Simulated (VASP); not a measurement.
OSZICAR of a VASP run on BBi (relaxed from the zinc blende structure, space group F-43m):

### OSZICAR
```
       N       E                     dE             d eps       ncg     rms          rms(c)
DAV:   1     0.141980878750E+03    0.14198E+03   -0.11653E+04   910   0.202E+03
DAV:   2    -0.684305188145E+00   -0.14267E+03   -0.13841E+03   940   0.418E+02
DAV:   3    -0.101386588176E+02   -0.94544E+01   -0.93859E+01  1188   0.108E+02
DAV:   4    -0.103338421650E+02   -0.19518E+00   -0.19509E+00  1063   0.163E+01
DAV:   5    -0.103395225559E+02   -0.56804E-02   -0.56801E-02  1252   0.256E+00    0.494E+00
DAV:   6    -0.922383530031E+01    0.11157E+01   -0.21151E+00  1100   0.140E+01    0.191E+00
DAV:   7    -0.915418491220E+01    0.69650E-01   -0.43910E-01  1078   0.413E+00    0.878E-01
DAV:   8    -0.914580434129E+01    0.83806E-02   -0.42650E-02  1278   0.260E+00    0.164E-01
DAV:   9    -0.914450113580E+01    0.13032E-02   -0.58522E-03  1227   0.104E+00    0.556E-02
DAV:  10    -0.914452792565E+01   -0.26790E-04   -0.45274E-04  1127   0.228E-01    0.247E-02
DAV:  11    -0.914452920191E+01   -0.12763E-05   -0.73104E-05  1184   0.124E-01    0.692E-03
DAV:  12    -0.914452764872E+01    0.15532E-05   -0.45129E-06  1085   0.228E-02    0.181E-03
DAV:  13    -0.914452765119E+01   -0.24706E-08   -0.28707E-07   555   0.485E-03
   1 F= -.30629588E+01 E0= -.30629588E+01  d E =-.306296E+01
```

Task: Which electronic solver shows in the log?

Result: It is blocked Davidson (ALGO = Normal, or the opening steps of other solvers). The INCAR had ALGO = Normal.

Task: Can the final energy be trusted as converged?

Result: The calculation finished and met its thresholds. It stopped with EDIFF = 1E-6, NELM = 100, NSW = 40 and EDIFFG = -0.02 after 1 ionic step (PBEsol GGA, plane waves, VASP's PBE PAW potentials (set 64)).

The structure was generated: BBi was put into the zinc blende type (F-43m), which need not be its known phase. It was relaxed first under an external pressure of 30 GPa, which this run keeps (PSTRESS = 300, in kbar). F in the last line is therefore the enthalpy, with the pressure–volume term added; the energy itself is that of the last DAV line.
